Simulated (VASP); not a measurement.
Method: PBEsol GGA, VASP's PBE PAW potentials (set 64) (plane waves; VASP).

A VASP calculation is set up with these files.

**POSCAR**
```
HfSe2
1
    1.8529768545    -3.2094498023     0.0000000000
    1.8529768545     3.2094498023     0.0000000000
    0.0000000000     0.0000000000     6.1690674491
Hf Se
1 2
Direct
  0.0000000000   0.0000000000   0.0000000000
  0.3333330000   0.6666670000   0.2549009723
  0.6666670000   0.3333330000   0.7450990277
```

File KPOINTS:
```
Automatic
0
Gamma
 8 8 5
```

**INCAR**
```
SYSTEM  =  HfSe2
PREC  =  Accurate; ENCUT  =  400; LREAL  =  .FALSE.
LASPH  =  .TRUE.
EDIFF  =  1E-8; NELM  =  100; ALGO  =  Normal
LMAXMIX  =  6
ISMEAR  =  0; SIGMA  =  0.01
GGA  =  PS
IBRION  =  8; NSW  =  1
LWAVE  =  .FALSE.; LCHARG  =  .FALSE.
LEPSILON  =  .TRUE.
```

POTCAR, in this order: Hf_pv Se (PBE.64 set). Program: vasp_std.

What VASP printed:

OUTCAR:
```
 ion  position               nearest neighbor table
   1  0.000  0.000  0.000-   2 2.66   3 2.66   3 2.66   2 2.66   3 2.66   2 2.66
   2  0.333  0.667  0.255-   1 2.66   1 2.66   1 2.66
   3  0.667  0.333  0.745-   1 2.66   1 2.66   1 2.66
  LATTYP: Found a hexagonal cell.
 ALAT       =     3.7059534882
 C/A-ratio  =     1.6646370411
 Subroutine PRICEL returns:
 Original cell was already a primitive cell.
 Subroutine GETGRP returns: Found 12 space group operations
The static configuration has the point symmetry D_3d.
The dynamic configuration has the point symmetry D_3d.
 Subroutine INISYM returns: Found 12 space group operations
 Subroutine IBZKPT returns following result:
 Found     40 irreducible k-points:

 Following reciprocal coordinates:
            Coordinates               Weight
  0.000000  0.000000  0.000000      1.000000
  0.125000  0.000000  0.000000      6.000000
  0.250000  0.000000  0.000000      6.000000
  0.375000 -0.000000  0.000000      6.000000
  0.500000  0.000000  0.000000      3.000000
  0.125000  0.125000  0.000000      6.000000
  0.250000  0.125000  0.000000     12.000000
...
```

File OSZICAR:
```
...
RMM:  11    -0.144071148752E+01   -0.80495E-05   -0.14192E-05  2157   0.172E-03    0.194E-03
RMM:  12    -0.144068012848E+01    0.31359E-04   -0.45147E-06  2202   0.216E-03    0.494E-04
RMM:  13    -0.144067405843E+01    0.60701E-05   -0.55929E-06  2226   0.879E-04    0.398E-04
RMM:  14    -0.144067216851E+01    0.18899E-05   -0.23619E-06  2032   0.538E-04    0.135E-04
RMM:  15    -0.144067206803E+01    0.10048E-06   -0.24331E-06  1381   0.459E-04    0.103E-04
RMM:  16    -0.144067105422E+01    0.10138E-05   -0.28490E-06  1366   0.461E-04    0.174E-05
RMM:  17    -0.144067108321E+01   -0.28987E-07   -0.34809E-06   701   0.422E-04    0.934E-06
 Linear response DOF=           4
 Linear response progress:
  Degree of freedom:   1/  4
       N       E                     dE             d eps       ncg     rms          rms(c)
RMM:   1    -0.219476870435E+00   -0.21948E+00    0.41386E+00  3114   0.140E+01
RMM:   2    -0.224478477859E+00   -0.50016E-02   -0.39866E-02  4233   0.142E+00    0.597E-01
RMM:   3    -0.224012599152E+00    0.46588E-03   -0.19924E-03  5598   0.231E-01    0.320E-01
RMM:   4    -0.223542530277E+00    0.47007E-03   -0.17674E-04  5770   0.826E-02    0.176E-01
RMM:   5    -0.223174051613E+00    0.36848E-03   -0.45286E-05  5685   0.441E-02    0.163E-02
RMM:   6    -0.223159573933E+00    0.14478E-04   -0.54298E-06  6037   0.121E-02    0.101E-02
RMM:   7    -0.223162284327E+00   -0.27104E-05   -0.13267E-06  6233   0.472E-03    0.718E-03
RMM:   8    -0.223158161977E+00    0.41223E-05    0.14480E-06  6201   0.167E-03    0.812E-04
RMM:   9    -0.223157611167E+00    0.55081E-06    0.22629E-07  6557   0.736E-04    0.115E-04
RMM:  10    -0.223157585854E+00    0.25313E-07    0.52662E-07  6587   0.358E-04    0.171E-04
RMM:  11    -0.223157571570E+00    0.14284E-07    0.26723E-07  6633   0.203E-04    0.289E-05
RMM:  12    -0.223157565528E+00    0.60417E-08    0.15919E-07  6614   0.135E-04    0.216E-05
RMM:  13    -0.223157512351E+00    0.53178E-07    0.87938E-08  6686   0.102E-04    0.936E-06
RMM:  14    -0.223157524543E+00   -0.12192E-07    0.47348E-08  6487   0.830E-05    0.479E-06
RMM:  15    -0.223157514372E+00    0.10171E-07    0.38509E-08  6616   0.726E-05    0.147E-06
RMM:  16    -0.223157510945E+00    0.34268E-08    0.49681E-08  5969   0.669E-05    0.196E-06
 Linear response progress:
  Degree of freedom:   2/  4
       N       E                     dE             d eps       ncg     rms          rms(c)
RMM:   1    -0.246588103344E+00   -0.24659E+00    0.42480E+00  1364   0.141E+01
RMM:   2    -0.252724104475E+00   -0.61360E-02   -0.43758E-02  1815   0.145E+00    0.546E-01
RMM:   3    -0.251858699515E+00    0.86540E-03   -0.31665E-03  2370   0.277E-01    0.325E-01
RMM:   4    -0.251267580057E+00    0.59112E-03   -0.36259E-04  2485   0.102E-01    0.201E-01
RMM:   5    -0.250797925859E+00    0.46965E-03   -0.12331E-04  2422   0.675E-02    0.157E-02
RMM:   6    -0.250809867279E+00   -0.11941E-04   -0.11471E-05  2557   0.178E-02    0.891E-03
RMM:   7    -0.250834713368E+00   -0.24846E-04   -0.16408E-06  2501   0.871E-03    0.342E-03
RMM:   8    -0.250832927626E+00    0.17857E-05    0.18415E-05  2559   0.321E-03    0.255E-03
RMM:   9    -0.250833147298E+00   -0.21967E-06    0.14833E-05  2642   0.146E-03    0.554E-04
RMM:  10    -0.250832236988E+00    0.91031E-06    0.77725E-06  2767   0.844E-04    0.335E-04
RMM:  11    -0.250832140405E+00    0.96583E-07    0.34042E-06  2906   0.406E-04    0.277E-04
RMM:  12    -0.250832085152E+00    0.55253E-07    0.18836E-06  2819   0.261E-04    0.259E-04
RMM:  13    -0.250832076065E+00    0.90876E-08    0.99932E-07  2885   0.186E-04    0.260E-04
RMM:  14    -0.250832046969E+00    0.29095E-07    0.74473E-07  2518   0.173E-04    0.102E-04
RMM:  15    -0.250832236316E+00   -0.18935E-06    0.57913E-07  2622   0.162E-04    0.150E-04
RMM:  16    -0.250831857175E+00    0.37914E-06    0.51928E-07  2524   0.174E-04    0.512E-05
RMM:  17    -0.250831785675E+00    0.71499E-07    0.30684E-07  2756   0.142E-04    0.426E-05
RMM:  18    -0.250831903575E+00   -0.11790E-06    0.19543E-07  2405   0.131E-04    0.150E-05
RMM:  19    -0.250831859490E+00    0.44085E-07    0.27820E-07  2505   0.120E-04    0.144E-05
RMM:  20    -0.250831856929E+00    0.25611E-08    0.22285E-07  2608   0.114E-04    0.137E-05
RMM:  21    -0.250831872407E+00   -0.15478E-07    0.28984E-07  2299   0.113E-04    0.773E-06
RMM:  22    -0.250831885479E+00   -0.13072E-07    0.21768E-07  2505   0.112E-04    0.223E-06
RMM:  23    -0.250831888037E+00   -0.25585E-08    0.30613E-07  1801   0.111E-04    0.125E-06
RMM:  24    -0.250831888971E+00   -0.93373E-09    0.26563E-07  1529   0.110E-04    0.971E-07
RMM:  25    -0.250831888567E+00    0.40429E-09    0.33056E-07  1338   0.110E-04    0.822E-07
RMM:  26    -0.250831887536E+00    0.10304E-08    0.22191E-07  1303   0.110E-04    0.805E-07
RMM:  27    -0.250831887560E+00   -0.24225E-10    0.27385E-07  1255   0.110E-04    0.924E-07
 Linear response progress:
  Degree of freedom:   3/  4
       N       E                     dE             d eps       ncg     rms          rms(c)
RMM:   1    -0.787093167236E-01   -0.78709E-01    0.76119E-02 11631   0.165E+00
RMM:   2    -0.801891613306E-01   -0.14798E-02   -0.28419E-03  8503   0.283E-01    0.439E-01
RMM:   3    -0.804431744350E-01   -0.25401E-03   -0.43226E-04  8585   0.105E-01    0.269E-01
RMM:   4    -0.809724088356E-01   -0.52923E-03   -0.21850E-04  7969   0.838E-02    0.190E-02
RMM:   5    -0.808692642921E-01    0.10314E-03   -0.16782E-05  8691   0.222E-02    0.122E-02
RMM:   6    -0.808578491897E-01    0.11415E-04   -0.41224E-06  9127   0.774E-03    0.474E-03
RMM:   7    -0.808701512861E-01   -0.12302E-04   -0.28518E-06  8798   0.305E-03    0.216E-03
RMM:   8    -0.808689740291E-01    0.11773E-05   -0.16577E-07  8942   0.997E-04    0.110E-03
RMM:   9    -0.808707753351E-01   -0.18013E-05   -0.55330E-07  9058   0.434E-04    0.255E-04
RMM:  10    -0.808702951525E-01    0.48018E-06   -0.13728E-08  9589   0.236E-04    0.475E-05
RMM:  11    -0.808702599382E-01    0.35214E-07   -0.24387E-07 10261   0.116E-04    0.203E-05
RMM:  12    -0.808702164905E-01    0.43448E-07   -0.74820E-08 11045   0.907E-05    0.936E-06
RMM:  13    -0.808702268878E-01   -0.10397E-07   -0.49291E-08 11683   0.808E-05    0.315E-06
RMM:  14    -0.808702288091E-01   -0.19214E-08   -0.22133E-08 10960   0.787E-05    0.186E-06
 Linear response progress:
  Degree of freedom:   4/  4
       N       E                     dE             d eps       ncg     rms          rms(c)
RMM:   1    -0.100240826865E+00   -0.10024E+00    0.87504E-02  2804   0.165E+00
RMM:   2    -0.100309969811E+00   -0.69143E-04   -0.28865E-03  2079   0.294E-01    0.533E-01
RMM:   3    -0.100369254113E+00   -0.59284E-04   -0.42009E-04  2093   0.980E-02    0.317E-01
RMM:   4    -0.100608178788E+00   -0.23892E-03   -0.20332E-04  2072   0.598E-02    0.306E-02
RMM:   5    -0.100567439879E+00    0.40739E-04   -0.19929E-05  1974   0.194E-02    0.151E-02
RMM:   6    -0.100565175660E+00    0.22642E-05   -0.34881E-06  2268   0.744E-03    0.799E-03
RMM:   7    -0.100565060032E+00    0.11563E-06   -0.20445E-07  2200   0.273E-03    0.254E-03
RMM:   8    -0.100565435893E+00   -0.37586E-06   -0.38024E-08  2237   0.987E-04    0.531E-04
RMM:   9    -0.100566624009E+00   -0.11881E-05   -0.25787E-07  2242   0.465E-04    0.396E-04
RMM:  10    -0.100566923838E+00   -0.29983E-06   -0.70409E-09  2307   0.212E-04    0.180E-04
RMM:  11    -0.100566680127E+00    0.24371E-06   -0.23478E-08  2141   0.147E-04    0.998E-05
RMM:  12    -0.100566689849E+00   -0.97224E-08   -0.47648E-08  2355   0.101E-04    0.140E-05
 Linear response finished
```

**OUTCAR**
```
------------------------ aborting loop because EDIFF is reached ----------------------------------------

 HEAD OF MICROSCOPIC STATIC DIELECTRIC TENSOR (INDEPENDENT PARTICLE, excluding Hartree and local field effects)
 ------------------------------------------------------
          19.583434     0.000000    -0.000000
          -0.000000    19.583431     0.000000
           0.000000     0.000000    10.695311
 ------------------------------------------------------

 MACROSCOPIC STATIC DIELECTRIC TENSOR (including local field effects in DFT)
 ------------------------------------------------------
          18.643564     0.000000     0.000000
           0.000000    18.643561     0.000000
           0.000000     0.000000     7.637250
 ------------------------------------------------------

 PIEZOELECTRIC TENSOR (including local field effects)  for field in x, y, z        (e  Angst)
          XX          YY          ZZ          XY          YZ          ZX
  --------------------------------------------------------------------------------
  x     0.00000     0.00000     0.00000     0.00000     0.00000     0.00000
  y     0.00000     0.00000     0.00000     0.00000     0.00000     0.00000
  z     0.00000     0.00000     0.00000     0.00000     0.00000     0.00000

 PIEZOELECTRIC TENSOR (including local field effects)  for field in x, y, z        (C/m^2)
          XX          YY          ZZ          XY          YZ          ZX
  --------------------------------------------------------------------------------
  x     0.00000     0.00000     0.00000     0.00000     0.00000     0.00000
  y     0.00000     0.00000     0.00000     0.00000     0.00000     0.00000
  z     0.00000     0.00000     0.00000     0.00000     0.00000     0.00000

 BORN EFFECTIVE CHARGES (including local field effects) (in |e|, cummulative output)
 ---------------------------------------------------------------------------------
 ion    1
    1     8.24134     0.00000     0.00000
    2     0.00000     8.24134     0.00000
    3     0.00000     0.00000     1.99439
 ion    2
    1    -4.12067     0.00000     0.00000
    2     0.00000    -4.12067     0.00000
    3    -0.00000     0.00000    -0.99719
 ion    3
    1    -4.12067     0.00000     0.00000
    2     0.00000    -4.12067     0.00000
    3     0.00000     0.00000    -0.99719

   1 f  =    6.520692 THz    40.970716 2PiTHz  217.506873 cm-1    26.967403 meV
             X         Y         Z           dx          dy          dz
      0.000000  0.000000  0.000000     0.000000   -0.000000   -0.685344
      1.852977  1.069819  1.572501     0.000000   -0.000000    0.514929
      1.852977 -1.069819  4.596566    -0.000000    0.000000    0.514929

   2 f  =    5.907922 THz    37.120568 2PiTHz  197.067064 cm-1    24.433191 meV
             X         Y         Z           dx          dy          dz
      0.000000  0.000000  0.000000     0.000000   -0.000000   -0.000000
      1.852977  1.069819  1.572501     0.000000   -0.000000    0.707107
      1.852977 -1.069819  4.596566    -0.000000    0.000000   -0.707107

   3 f  =    4.459458 THz    28.019602 2PiTHz  148.751515 cm-1    18.442829 meV
             X         Y         Z           dx          dy          dz
      0.000000  0.000000  0.000000     0.000000    0.000000    0.000000
      1.852977  1.069819  1.572501     0.707107   -0.000000    0.000000
      1.852977 -1.069819  4.596566    -0.707107    0.000000    0.000000

   4 f  =    4.459458 THz    28.019600 2PiTHz  148.751503 cm-1    18.442828 meV
             X         Y         Z           dx          dy          dz
      0.000000  0.000000  0.000000     0.000000    0.000000   -0.000000
      1.852977  1.069819  1.572501    -0.000000   -0.707107   -0.000000
      1.852977 -1.069819  4.596566     0.000000    0.707107   -0.000000

   5 f  =    2.799403 THz    17.589169 2PiTHz   93.378038 cm-1    11.577396 meV
             X         Y         Z           dx          dy          dz
      0.000000  0.000000  0.000000     0.686052    0.000000    0.000000
      1.852977  1.069819  1.572501    -0.514457   -0.000000    0.000000
      1.852977 -1.069819  4.596566    -0.514457   -0.000000    0.000000

   6 f  =    2.799403 THz    17.589167 2PiTHz   93.378031 cm-1    11.577395 meV
             X         Y         Z           dx          dy          dz
      0.000000  0.000000  0.000000    -0.000000    0.686052    0.000000
      1.852977  1.069819  1.572501     0.000000   -0.514457    0.000000
      1.852977 -1.069819  4.596566     0.000000   -0.514457    0.000000

   7 f/i=    0.001763 THz     0.011076 2PiTHz    0.058801 cm-1     0.007290 meV
             X         Y         Z           dx          dy          dz
      0.000000  0.000000  0.000000     0.000000    0.000000   -0.728219
      1.852977  1.069819  1.572501     0.000000    0.000000   -0.484612
      1.852977 -1.069819  4.596566     0.000000    0.000000   -0.484612

   8 f/i=    0.003480 THz     0.021863 2PiTHz    0.116066 cm-1     0.014390 meV
             X         Y         Z           dx          dy          dz
      0.000000  0.000000  0.000000    -0.000483   -0.727552   -0.000000
      1.852977  1.069819  1.572501    -0.000322   -0.485112   -0.000000
      1.852977 -1.069819  4.596566    -0.000322   -0.485112   -0.000000

   9 f/i=    0.003480 THz     0.021863 2PiTHz    0.116066 cm-1     0.014390 meV
             X         Y         Z           dx          dy          dz
      0.000000  0.000000  0.000000    -0.727552    0.000483   -0.000000
      1.852977  1.069819  1.572501    -0.485112    0.000322   -0.000000
      1.852977 -1.069819  4.596566    -0.485112    0.000322   -0.000000

 MACROSCOPIC STATIC DIELECTRIC TENSOR IONIC CONTRIBUTION
 ------------------------------------------------------
          62.283554     0.000000    -0.000000
           0.000000    62.283545    -0.000000
          -0.000000    -0.000000     0.672781
 ------------------------------------------------------

 ELASTIC MODULI CONTR FROM IONIC RELAXATION (kBar)
 Direction    XX          YY          ZZ          XY          YZ          ZX
 --------------------------------------------------------------------------------
 XX        -394.7961   -239.7506   -573.4984     -0.0000   -226.9098     -0.0000
...
```
(Selected blocks of OUTCAR.)

The dielectric response may not be converged in the k-mesh; for small gaps it tends to come out too large. Tensors are in the Cartesian frame of the cell as typed. Without a dispersion term in the relaxation, distances and binding between the weakly bound layers, chains or molecules are unreliable, and so is what depends on them.

The compound is HfSe2 in the 1T layered structure. It was relaxed first.
